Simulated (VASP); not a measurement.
Output of a VASP run:

### OSZICAR
```
       N       E                     dE             d eps       ncg     rms          rms(c)
DAV:   1     0.140681429068E+03    0.14068E+03   -0.10058E+04   408   0.105E+03
DAV:   2     0.146874414590E+01   -0.13921E+03   -0.13716E+03   525   0.253E+02
DAV:   3    -0.576477774431E+01   -0.72335E+01   -0.72249E+01   449   0.604E+01
DAV:   4    -0.588047725831E+01   -0.11570E+00   -0.11569E+00   667   0.715E+00
DAV:   5    -0.588084151291E+01   -0.36425E-03   -0.36425E-03   493   0.383E-01    0.590E+00
DAV:   6    -0.554467495833E+01    0.33617E+00   -0.75097E-01   435   0.861E+00    0.502E+00
DAV:   7    -0.551715980315E+01    0.27515E-01   -0.22442E-01   469   0.303E+00    0.217E+00
DAV:   8    -0.551705746825E+01    0.10233E-03   -0.26836E-02   453   0.193E+00    0.391E-01
DAV:   9    -0.551697231968E+01    0.85149E-04   -0.30760E-03   497   0.618E-01    0.112E-01
DAV:  10    -0.551699033289E+01   -0.18013E-04   -0.34446E-04   463   0.198E-01    0.381E-02
DAV:  11    -0.551700609722E+01   -0.15764E-04   -0.36267E-05   499   0.514E-02    0.169E-02
DAV:  12    -0.551700619193E+01   -0.94708E-07   -0.18553E-06   465   0.110E-02
   1 F= -.55170062E+01 E0= -.55170062E+01  d E =-.302269E-11
```

### OUTCAR
```
------------------------ aborting loop because EDIFF is reached ----------------------------------------
  FORCE on cell =-STRESS in cart. coord.  units (eV):
  Direction    XX          YY          ZZ          XY          YZ          ZX
  --------------------------------------------------------------------------------------
  Total       -0.0834947     -0.0834947     -0.0606498      0.0000000     -0.0000000      0.0000000
  in kB       -1.1802732     -1.1802734     -0.8573403      0.0000000     -0.0000000      0.0000000
  external PRESSURE =      -1.0726290 kB  Pullay stress =       0.0000000 kB
  volume of cell :      113.34
      direct lattice vectors                 reciprocal lattice vectors
     2.162400000 -3.745387000  0.000000000     0.231224565 -0.133497553  0.000000000
     2.162400000  3.745387000  0.000000000     0.231224565  0.133497553  0.000000000
     0.000000000  0.000000000  6.997200000     0.000000000  0.000000000  0.142914309
  FREE ENERGIE OF THE ION-ELECTRON SYSTEM (eV)
  ---------------------------------------------------
  free  energy   TOTEN  =        -5.5170061919 eV

  energy  without entropy=       -5.5170061919  energy(sigma->0) =       -5.51700619
```
(Selected blocks of OUTCAR.)

File POSCAR:
```
CdI2
1
    2.1624000000    -3.7453870000     0.0000000000
    2.1624000000     3.7453870000     0.0000000000
    0.0000000000     0.0000000000     6.9972000000
Cd I
1 2
Direct
  0.0000000000   0.0000000000   0.0000000000
  0.3333330000   0.6666670000   0.2490000000
  0.6666670000   0.3333330000   0.7510000000
```

Question: Write an INCAR and KPOINTS that could have produced this output.

Answer: Several could match; the one computed here: the input of the run itself, PBE GGA, plane waves, VASP's PBE PAW potentials (set 64).

### KPOINTS
```
Automatic mesh
0
Gamma
5 5 3
0 0 0
```

INCAR:
```
NELM = 100
SIGMA = 0.05   # width (eV)
LWAVE = .False.
PREC = Accurate
LASPH = .True.   # aspherical one-centre terms
LCHARG = .False.
SYSTEM = CdI2
ISIF = 2   # forces and stress, cell fixed
ALGO = Normal   # blocked Davidson
EDIFF = 1E-6   # SCF stop (eV)
LREAL = .False.
ENCUT = 400   # plane-wave cut-off (eV)
LMAXMIX = 4   # l cut-off of mixed one-centre charges
ISMEAR = 0
GGA = PE
```

POTCAR, in this order: Cd I (PBE.64 set). Program: vasp_std.

The compound is CdI2 in the 1T layered structure. The cell was not relaxed at this level.
